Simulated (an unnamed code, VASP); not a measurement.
# Hf3C2O2 in two plane-wave programs

Aim: how closely do two programs agree when they are given the same cell, functional and k mesh? The cell is taken from a series of runs on this material, whose earlier steps may have relaxed, scaled, displaced or heated it; both programs get it as it stands.

Calculated with the unnamed code; plane waves, with VASP 6.6.1 beside it; PBE.

### 1. The structure

The cell holds 28 atoms: 8 O, 12 Hf and 8 C. Cell: a = 6.552 Å, b = 6.552 Å, c = 21.700 Å, α = 90.0°, β = 90.0°, γ = 120.0°. It derives from Hf3C2. Kind MXene sheet; termination O; lattice typed, then relaxed in the plane. Vacuum lies along c.

### 2. VASP: single point, PBE

With cell and atoms fixed, the geometry can't cause a difference; cores, projectors, grids and the points listed under the comparison can.

Lines of VASP's logs that name or quote its potential files are left out.

Input file INCAR:

```
SYSTEM = Hf3C2O2
PREC = Accurate
ENCUT = 520
EDIFF = 1E-06
NELM = 120
ISMEAR = -1
SIGMA = 0.05
LREAL = .FALSE.
ALGO = Normal
GGA = PE
NBANDS = 119
LASPH = .TRUE.
LORBIT = 11
LWAVE = .FALSE.
LCHARG = .FALSE.
ISIF = 2
GGA_COMPAT = .FALSE.
```

Input file POSCAR:

```
Hf3C2O2
1.0
    6.5518349850      0.0000000000      0.0000000000
   -3.2759174925      5.6740555384      0.0000000000
    0.0000000000      0.0000000000     21.7000000000
O Hf C
8 12 8
Direct
    0.3333333333      0.1666666667      0.6691440309
    0.3333333333      0.6666666667      0.6691440309
    0.8333333333      0.1666666667      0.6691440309
    0.8333333333      0.6666666667      0.6691440309
    0.3333333333      0.1666666667      0.3308559691
    0.3333333333      0.6666666667      0.3308559691
    0.8333333333      0.1666666667      0.3308559691
    0.8333333333      0.6666666667      0.3308559691
    0.1666666667      0.3333333333      0.6259389225
    0.1666666667      0.8333333333      0.6259389225
    0.6666666667      0.3333333333      0.6259389225
    0.6666666667      0.8333333333      0.6259389225
    0.3333333333      0.1666666667      0.5000000000
    0.3333333333      0.6666666667      0.5000000000
    0.8333333333      0.1666666667      0.5000000000
    0.8333333333      0.6666666667      0.5000000000
    0.0000000000      0.0000000000      0.3740610775
    0.0000000000      0.5000000000      0.3740610775
    0.5000000000      0.0000000000      0.3740610775
    0.5000000000      0.5000000000      0.3740610775
    0.0000000000      0.0000000000      0.5622348088
    0.0000000000      0.5000000000      0.5622348088
    0.5000000000      0.0000000000      0.5622348088
    0.5000000000      0.5000000000      0.5622348088
    0.1666666667      0.3333333333      0.4377651912
    0.1666666667      0.8333333333      0.4377651912
    0.6666666667      0.3333333333      0.4377651912
    0.6666666667      0.8333333333      0.4377651912
```

Input file KPOINTS:

```
Automatic mesh
0
Gamma
6 6 1
0 0 0
```

Potentials, in the order of the species: O, Hf_pv and C (PBE family, release 64).

Launch:

```
> export OMP_NUM_THREADS=4
> mpirun -np 1 vasp_std
```

Numbers of over 12 decimals in the logs are rounded to 6 here.

What it wrote:

```text
[banner, memory and clock lines left out]
running    1 mpi-ranks, on    1 nodes
 distrk:  each k-point on    1 cores,    1 groups
 distr:  one band on    1 cores,    1 groups
 Offloading initialized ...    1 GPUs detected
 POSCAR found type information on POSCAR O HfC
 POSCAR found :  3 types and      28 ions
|                                                                             |
|               ----> ADVICE to this user running VASP <----                  |
|                                                                             |
|     You have a (more or less) 'large supercell' and for larger cells it     |
|     might be more efficient to use real-space projection operators.         |
|     Therefore, try LREAL= Auto in the INCAR file.                           |
|     Mind: For very accurate calculation, you might also keep the            |
|     reciprocal projection scheme (i.e. LREAL=.FALSE.).                      |
|                                                                             |

 LDA part: xc-table for (Slater+PW92), standard interpolation
 POSCAR, INCAR and KPOINTS ok, starting setup
 FFT: planning ... GRIDC
 FFT: planning ... GRID_SOFT
 FFT: planning ... GRID
 WAVECAR not read
 entering main loop
       N       E                     dE             d eps       ncg     rms          rms(c)
DAV:   1     0.145555840396E+04    0.14556E+04   -0.10603E+05  1978   0.148E+03
DAV:   2    -0.175466795079E+03   -0.16310E+04   -0.15862E+04  2057   0.388E+02
DAV:   3    -0.329818741899E+03   -0.15435E+03   -0.15249E+03  1900   0.102E+02
DAV:   4    -0.336377275465E+03   -0.65585E+01   -0.65391E+01  2084   0.215E+01
DAV:   5    -0.336548539597E+03   -0.17126E+00   -0.17110E+00  1988   0.343E+00    0.192E+02
DAV:   6    -0.287878997013E+03    0.48670E+02   -0.27994E+02  1760   0.374E+01    0.148E+02
DAV:   7    -0.289149732219E+03   -0.12707E+01   -0.48591E+01  1972   0.259E+01    0.257E+01
DAV:   8    -0.286282540677E+03    0.28672E+01   -0.14539E+01  2060   0.117E+01    0.624E+00
DAV:   9    -0.286447538075E+03   -0.16500E+00   -0.24725E+00  2068   0.383E+00    0.682E+00
DAV:  10    -0.286391405515E+03    0.56133E-01   -0.67722E-01  2028   0.261E+00    0.355E+00
DAV:  11    -0.286379145840E+03    0.12260E-01   -0.23886E-01  1996   0.137E+00    0.127E+00
DAV:  12    -0.286374486821E+03    0.46590E-02   -0.37314E-02  2108   0.672E-01    0.509E-01
DAV:  13    -0.286374312511E+03    0.17431E-03   -0.56025E-03  2036   0.223E-01    0.475E-01
DAV:  14    -0.286376011631E+03   -0.16991E-02   -0.18282E-03  2076   0.935E-02    0.258E-01
[...]
DAV:  21    -0.286378817060E+03   -0.22974E-03   -0.88917E-06  1468   0.484E-03    0.184E-02
DAV:  22    -0.286378933480E+03   -0.11642E-03   -0.60427E-06  1572   0.426E-03    0.118E-02
DAV:  23    -0.286378965043E+03   -0.31563E-04   -0.11595E-06  1364   0.244E-03    0.506E-03
DAV:  24    -0.286379000137E+03   -0.35094E-04   -0.26695E-06  1476   0.246E-03    0.918E-03
DAV:  25    -0.286379002230E+03   -0.20935E-05   -0.13034E-07  1156   0.103E-03    0.445E-03
DAV:  26    -0.286379003254E+03   -0.10238E-05   -0.10280E-07  1069   0.733E-04    0.205E-03
DAV:  27    -0.286379004364E+03   -0.11101E-05   -0.59885E-08  1116   0.488E-04    0.241E-04
DAV:  28    -0.286379004776E+03   -0.41177E-06   -0.32552E-08  1084   0.316E-04
   1 F= -.28637900E+03 E0= -.28636834E+03  d E =-.213323E-01
```

Hardware: 1 × NVIDIA H100 80GB HBM3 (shared with other runs) with 1 MPI rank × 4 threads of AMD EPYC 7R13 (Zen 3), shared host.

From OUTCAR (step 2):

```text
ion  position               nearest neighbor table
   1  0.333  0.167  0.669-   9 2.11  10 2.11  11 2.11
   2  0.333  0.667  0.669-  10 2.11   9 2.11  12 2.11
   3  0.833  0.167  0.669-  11 2.11  12 2.11   9 2.11
   4  0.833  0.667  0.669-  12 2.11  11 2.11  10 2.11
   5  0.333  0.167  0.331-  20 2.11  17 2.11  19 2.11
   6  0.333  0.667  0.331-  19 2.11  18 2.11  20 2.11
   7  0.833  0.167  0.331-  18 2.11  19 2.11  17 2.11
   8  0.833  0.667  0.331-  17 2.11  20 2.11  18 2.11
   9  0.167  0.333  0.626-   1 2.11   2 2.11   3 2.11  21 2.34  24 2.34  22 2.34  12 3.28  10 3.28
                            10 3.28  12 3.28  11 3.28  11 3.28  13 3.32  14 3.32  15 3.32
  10  0.167  0.833  0.626-   2 2.11   1 2.11   4 2.11  22 2.34  23 2.34  21 2.34  11 3.28   9 3.28
                             9 3.28  11 3.28  12 3.28  12 3.28  14 3.32  13 3.32  16 3.32
  11  0.667  0.333  0.626-   3 2.11   4 2.11   1 2.11  23 2.34  22 2.34  24 2.34  12 3.28  10 3.28
                            12 3.28  10 3.28   9 3.28   9 3.28  15 3.32  16 3.32  13 3.32
  12  0.667  0.833  0.626-   4 2.11   3 2.11   2 2.11  24 2.34  21 2.34  23 2.34  11 3.28   9 3.28
                            11 3.28   9 3.28  10 3.28  10 3.28  16 3.32  15 3.32  14 3.32
  13  0.333  0.167  0.500-  25 2.32  24 2.32  21 2.32  26 2.32  23 2.32  27 2.32  14 3.28  16 3.28
                            14 3.28  16 3.28  15 3.28  15 3.28   9 3.32  20 3.32  17 3.32  10 3.32
  14  0.333  0.667  0.500-  26 2.32  23 2.32  22 2.32  25 2.32  24 2.32  28 2.32  13 3.28  15 3.28
                            13 3.28  15 3.28  16 3.28  16 3.28  10 3.32  19 3.32  18 3.32   9 3.32
  15  0.833  0.167  0.500-  27 2.32  22 2.32  23 2.32  28 2.32  21 2.32  25 2.32  14 3.28  16 3.28
                            16 3.28  14 3.28  13 3.28  13 3.28  11 3.32  18 3.32  19 3.32  12 3.32
  16  0.833  0.667  0.500-  28 2.32  21 2.32  24 2.32  27 2.32  22 2.32  26 2.32  13 3.28  15 3.28
                            15 3.28  13 3.28  14 3.28  14 3.28  12 3.32  17 3.32  20 3.32  11 3.32
  17  0.000  0.000  0.374-   8 2.11   5 2.11   7 2.11  25 2.34  28 2.34  26 2.34  20 3.28  18 3.28
                            18 3.28  20 3.28  19 3.28  19 3.28  16 3.32  13 3.32  15 3.32
  18  0.000  0.500  0.374-   7 2.11   6 2.11   8 2.11  26 2.34  27 2.34  25 2.34  19 3.28  17 3.28
                            17 3.28  19 3.28  20 3.28  20 3.28  15 3.32  14 3.32  16 3.32
  19  0.500  0.000  0.374-   6 2.11   7 2.11   5 2.11  27 2.34  26 2.34  28 2.34  20 3.28  18 3.28
                            20 3.28  18 3.28  17 3.28  17 3.28  14 3.32  15 3.32  13 3.32
  20  0.500  0.500  0.374-   5 2.11   8 2.11   6 2.11  28 2.34  25 2.34  27 2.34  19 3.28  17 3.28
                            19 3.28  17 3.28  18 3.28  18 3.28  13 3.32  16 3.32  14 3.32
  21  0.000  0.000  0.562-  16 2.32  13 2.32  15 2.32   9 2.34  12 2.34  10 2.34
  22  0.000  0.500  0.562-  15 2.32  14 2.32  16 2.32  10 2.34  11 2.34   9 2.34
  23  0.500  0.000  0.562-  14 2.32  15 2.32  13 2.32  11 2.34  10 2.34  12 2.34
  24  0.500  0.500  0.562-  13 2.32  16 2.32  14 2.32  12 2.34   9 2.34  11 2.34
  25  0.167  0.333  0.438-  13 2.32  14 2.32  15 2.32  17 2.34  20 2.34  18 2.34
  26  0.167  0.833  0.438-  14 2.32  13 2.32  16 2.32  18 2.34  19 2.34  17 2.34
  27  0.667  0.333  0.438-  15 2.32  16 2.32  13 2.32  19 2.34  18 2.34  20 2.34
  28  0.667  0.833  0.438-  16 2.32  15 2.32  14 2.32  20 2.34  17 2.34  19 2.34

  LATTYP: Found a hexagonal cell.
 ALAT       =     6.5518349850
 C/A-ratio  =     3.3120492274

 Subroutine GETGRP returns: Found 12 space group operations
 (whereof  6 operations were pure point group operations)

The static configuration has the point symmetry C_3v.
 The point group associated with its full space group is D_3d.

 Found      7 irreducible k-points:

   k-points           NKPTS =      7   k-points in BZ     NKDIM =      7   number of bands    NBANDS=    119

   dimension x,y,z NGX =    50 NGY =   50 NGZ =  162
   dimension x,y,z NGXF=   100 NGYF=  100 NGZF=  324

   ENCUT  =  520.0 eV  38.22 Ry    6.18 a.u.  12.18 12.18 40.35*2*pi/ulx,y,z

   NELECT =     200.0000    total number of electrons

 k-points in reciprocal lattice and weights: Automatic mesh
   0.00000000  0.00000000  0.00000000       0.028
   0.16666667  0.00000000  0.00000000       0.167
   0.33333333  0.00000000  0.00000000       0.167
   0.50000000  0.00000000  0.00000000       0.083
   0.16666667  0.16666667  0.00000000       0.167
   0.33333333  0.16666667  0.00000000       0.333
   0.33333333  0.33333333  0.00000000       0.056

 average (electrostatic) potential at core
       1 -76.3146       2 -76.3146       3 -76.3146       4 -76.3146       5 -76.3146
       6 -76.3146       7 -76.3146       8 -76.3146       9 -43.0359      10 -43.0359
      11 -43.0359      12 -43.0359      13 -42.1907      14 -42.1907      15 -42.1907
      16 -42.1907      17 -43.0359      18 -43.0359      19 -43.0359      20 -43.0359
      21 -53.9723      22 -53.9723      23 -53.9723      24 -53.9723      25 -53.9723
      26 -53.9723      27 -53.9723      28 -53.9723

 E-fermi :  -0.6028

 k-point     1 :       0.0000    0.0000    0.0000
  band No.  band energies     occupation
    ...
     97      -1.4133      2.00000
     98      -1.3166      2.00000
     99      -0.6089      1.06060
    100      -0.6089      1.06060
    101      -0.6089      1.06060
    102      -0.3509      0.01288
    103      -0.3509      0.01288
    104       1.2514      0.00000
    105       1.2514      0.00000
    106       1.2592      0.00000
    ...

 k-point     2 :       0.1667    0.0000    0.0000
  band No.  band energies     occupation
    ...
     96      -1.7625      2.00000
     97      -1.4584      2.00000
     98      -1.1923      1.99998
     99      -1.0694      1.99982
    100      -0.6951      1.72759
    101      -0.5331      0.39775
    102      -0.0105      0.00001
    103      -0.0105      0.00001
    104       0.9772      0.00000
    105       1.4454      0.00000
    ...

 k-point     3 :       0.3333    0.0000    0.0000
  band No.  band energies     occupation
    ...
     96      -2.1820      2.00000
     97      -1.8689      2.00000
     98      -1.5352      2.00000
     99      -1.3449      2.00000
    100      -1.2065      1.99999
    101      -0.3195      0.00691
    102       0.4792      0.00000
    103       0.8070      0.00000
    104       0.8070      0.00000
    105       1.5794      0.00000
    ...

  Total       -3.7303745     -3.7303745     -3.0364469     -0.0000000     -0.0000000      0.0000000
  in kB       -7.4087808     -7.4087808     -6.0305929     -0.0000000     -0.0000000      0.0000000
  external PRESSURE =      -6.9493848 kB  Pullay stress =       0.0000000 kB

  energy-cutoff  :      520.00
  volume of cell :      806.71
      direct lattice vectors                 reciprocal lattice vectors
     6.551834985  0.000000000  0.000000000     0.152628997  0.088120392 -0.000000000
    -3.275917493  5.674055538  0.000000000     0.000000000  0.176240785  0.000000000
     0.000000000  0.000000000 21.700000000     0.000000000 -0.000000000  0.046082949

 POSITION                                       TOTAL-FORCE (eV/Angst)
 -----------------------------------------------------------------------------------
      1.63796      0.94568     14.52043         0.000000      0.000000     -0.173548
     -0.00000      3.78270     14.52043         0.000000      0.000000     -0.173548
      4.91388      0.94568     14.52043         0.000000      0.000000     -0.173548
      3.27592      3.78270     14.52043         0.000000     -0.000000     -0.173548
      1.63796      0.94568      7.17957        -0.000000      0.000000      0.173548
     -0.00000      3.78270      7.17957        -0.000000     -0.000000      0.173548
      4.91388      0.94568      7.17957        -0.000000     -0.000000      0.173548
      3.27592      3.78270      7.17957        -0.000000     -0.000000      0.173548
      0.00000      1.89135     13.58287         0.000000      0.000000      0.092785
     -1.63796      4.72838     13.58287        -0.000000     -0.000000      0.092785
      3.27592      1.89135     13.58287        -0.000000     -0.000000      0.092785
      1.63796      4.72838     13.58287        -0.000000     -0.000000      0.092785
      1.63796      0.94568     10.85000        -0.000000     -0.000000     -0.000000
     -0.00000      3.78270     10.85000         0.000000     -0.000000     -0.000000
      4.91388      0.94568     10.85000        -0.000000     -0.000000     -0.000000
      3.27592      3.78270     10.85000         0.000000     -0.000000     -0.000000
      0.00000      0.00000      8.11713        -0.000000      0.000000     -0.092785
     -1.63796      2.83703      8.11713        -0.000000     -0.000000     -0.092785
      3.27592      0.00000      8.11713        -0.000000      0.000000     -0.092785
      1.63796      2.83703      8.11713         0.000000     -0.000000     -0.092785
      0.00000      0.00000     12.20050        -0.000000     -0.000000      0.025973
     -1.63796      2.83703     12.20050        -0.000000     -0.000000      0.025973
      3.27592      0.00000     12.20050        -0.000000     -0.000000      0.025973
      1.63796      2.83703     12.20050        -0.000000     -0.000000      0.025973
      0.00000      1.89135      9.49950         0.000000      0.000000     -0.025973
     -1.63796      4.72838      9.49950        -0.000000      0.000000     -0.025973
      3.27592      1.89135      9.49950         0.000000      0.000000     -0.025973
      1.63796      4.72838      9.49950         0.000000      0.000000     -0.025973
 -----------------------------------------------------------------------------------
    total drift:                                0.000003     -0.000002      0.000190

  FREE ENERGIE OF THE ION-ELECTRON SYSTEM (eV)
  ---------------------------------------------------
  free  energy   TOTEN  =      -286.3790047760 eV

  energy  without entropy=     -286.3576724549  energy(sigma->0) =     -286.36833862

 total charge
# of ion       s       p       d       tot
------------------------------------------
    1        1.567   3.480   0.000   5.046
    2        1.567   3.480   0.000   5.046
    3        1.567   3.480   0.000   5.046
    4        1.567   3.480   0.000   5.046
    5        1.567   3.480   0.000   5.046
    6        1.567   3.480   0.000   5.046
    7        1.567   3.480   0.000   5.046
    8        1.567   3.480   0.000   5.046
    9        0.311   6.623   1.549   8.482
   10        0.311   6.623   1.549   8.482
   11        0.311   6.623   1.549   8.482
   12        0.311   6.623   1.549   8.482
   13        0.314   6.634   1.625   8.572
   14        0.314   6.634   1.625   8.572
   15        0.314   6.634   1.625   8.572
   16        0.314   6.634   1.625   8.572
   17        0.311   6.623   1.549   8.482
   18        0.311   6.623   1.549   8.482
   19        0.311   6.623   1.549   8.482
   20        0.311   6.623   1.549   8.482
   21        0.866   1.537   0.000   2.402
   22        0.866   1.537   0.000   2.402
   23        0.866   1.537   0.000   2.402
   24        0.866   1.537   0.000   2.402
   25        0.866   1.537   0.000   2.402
   26        0.866   1.537   0.000   2.402
   27        0.866   1.537   0.000   2.402
   28        0.866   1.537   0.000   2.402
--------------------------------------------------
tot         23.203 119.646  18.886 161.735

[... 3 further parts left out ...]
```

Harder data sets than Hf_pv exist (the GW ones), and pressures, volumes and forces can shift noticeably with them.

(Part 1 of 2 ends here.)

[Lines on the potential files, build, host, timing and source positions are cut from VASP's logs without a mark.]

[Logs are printed without paths, hosts, clocks, repeated set-up lines and the standing remarks that a program may print on its own settings, such as how far it seeks lower states.]

[Hosts, paths, dates, database ids (printed as entryN), source tags and the programs' standing remarks are cut or masked in the printed files.]

[VASP runs that did not converge can be left out without a line of their own.]
